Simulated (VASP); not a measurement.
These are vdW-DF-cx, VASP's PBE PAW potentials (set 64) (plane waves; VASP 6.6.1) values and carry that method's errors.

The input files of a VASP run:

INCAR:
```
! general
SYSTEM    =  Li2S
PREC      =  Accurate
ENCUT     =  520   ! plane-wave cut-off (eV)
LREAL     =  F   ! projection in real space or not
LASPH     =  T

! electronic loop
EDIFF     =  1E-7
NELM      =  100   ! most electronic steps
ALGO      =  Normal

! smearing
ISMEAR    =  -5   ! tetrahedra, Bloechl

! functional
GGA       =  CX
LUSE_VDW  =  T
AGGAC     =  0.0

! ions
ISIF      =  2

! output
LWAVE     =  F
LCHARG    =  T
LORBIT    =  11
NEDOS     =  601   ! DOS grid

! other
LEFG      =  T
```

### KPOINTS
```
K-points
0
Gamma
8 8 8
```

POSCAR:
```
Li2S
1
    0.0000000000     2.8512961901     2.8512961901
    2.8512961901     0.0000000000     2.8512961901
    2.8512961901     2.8512961901     0.0000000000
Li S
2 1
Direct
  0.2500000000   0.2500000000   0.2500000000
  0.7500000000   0.7500000000   0.7500000000
  0.0000000000   0.0000000000   0.0000000000
```

POTCAR, in this order: Li_sv S (PBE.64 set). Program: vasp_std.

Output

**OSZICAR**
```
       N       E                     dE             d eps       ncg     rms          rms(c)
DAV:   1     0.440421919804E+02    0.44042E+02   -0.56696E+03   580   0.117E+03
DAV:   2    -0.316625811217E+01   -0.47208E+02   -0.45738E+02   760   0.197E+02
DAV:   3    -0.856342606718E+01   -0.53972E+01   -0.53756E+01   946   0.580E+01
DAV:   4    -0.911417069690E+01   -0.55074E+00   -0.55015E+00   956   0.158E+01
DAV:   5    -0.912038169696E+01   -0.62110E-02   -0.62105E-02   810   0.212E+00    0.390E+00
DAV:   6    -0.881613485382E+01    0.30425E+00   -0.68290E-01   622   0.381E+00    0.296E+00
DAV:   7    -0.879871594190E+01    0.17419E-01   -0.18577E-01   808   0.225E+00    0.180E+00
DAV:   8    -0.880764092135E+01   -0.89250E-02   -0.31413E-02   724   0.133E+00    0.587E-01
DAV:   9    -0.880693666654E+01    0.70425E-03   -0.24728E-03   760   0.305E-01    0.215E-01
DAV:  10    -0.880742747298E+01   -0.49081E-03   -0.10435E-03   626   0.211E-01    0.103E-01
DAV:  11    -0.880743466050E+01   -0.71875E-05   -0.33441E-05   878   0.530E-02    0.319E-02
DAV:  12    -0.880744147781E+01   -0.68173E-05   -0.10099E-05   646   0.243E-02    0.636E-03
DAV:  13    -0.880744126936E+01    0.20845E-06   -0.71536E-07   894   0.740E-03    0.512E-03
DAV:  14    -0.880744101472E+01    0.25464E-06   -0.11806E-07   558   0.325E-03    0.163E-03
DAV:  15    -0.880744109308E+01   -0.78358E-07   -0.26118E-08   344   0.166E-03
   1 F= -.88074411E+01 E0= -.88074411E+01  d E =0.000000E+00
```

**OUTCAR**
```
------------------------ aborting loop because EDIFF is reached ----------------------------------------
  FORCE on cell =-STRESS in cart. coord.  units (eV):
  Direction    XX          YY          ZZ          XY          YZ          ZX
  --------------------------------------------------------------------------------------
  Total        0.0042453      0.0042453      0.0042453      0.0000000      0.0000000      0.0000000
  in kB        0.1467113      0.1467113      0.1467113      0.0000000      0.0000000      0.0000000
  external PRESSURE =       0.1467113 kB  Pullay stress =       0.0000000 kB
  volume of cell :       46.36
      direct lattice vectors                 reciprocal lattice vectors
     0.000000000  2.851296190  2.851296190    -0.175358843  0.175358843  0.175358843
     2.851296190  0.000000000  2.851296190     0.175358843 -0.175358843  0.175358843
     2.851296190  2.851296190  0.000000000     0.175358843  0.175358843 -0.175358843
 POSITION                                       TOTAL-FORCE (eV/Angst)
 -----------------------------------------------------------------------------------
      1.42565      1.42565      1.42565         0.000000      0.000000      0.000000
      4.27694      4.27694      4.27694        -0.000000     -0.000000      0.000000
      0.00000      0.00000      0.00000        -0.000000     -0.000000     -0.000000
 -----------------------------------------------------------------------------------
    total drift:                                0.000000     -0.000000      0.000000
  FREE ENERGIE OF THE ION-ELECTRON SYSTEM (eV)
  ---------------------------------------------------
  free  energy   TOTEN  =        -8.8074410931 eV

  energy  without entropy=       -8.8074410931  energy(sigma->0) =       -8.80744109

 total charge

# of ion       s       p       d       tot
------------------------------------------
    1        2.019   0.041   0.000   2.060
    2        2.019   0.041   0.000   2.060
    3        1.302   2.488   0.000   3.789
--------------------------------------------------
tot          5.339   2.570   0.000   7.909

 Electric field gradients after diagonalization (V/A^2)
 (convention: |V_zz| > |V_xx| > |V_yy|)
----------------------------------------------------------------------
 ion       V_xx      V_yy      V_zz     asymmetry (V_yy - V_xx)/ V_zz
----------------------------------------------------------------------
   1      -0.007    -0.007     0.013       0.000
   2      -0.007    -0.007     0.013       0.000
   3       0.000     0.000    -0.001       0.000
```
(Selected blocks of OUTCAR.)

The compound is Li2S in the antifluorite structure. It was relaxed first.
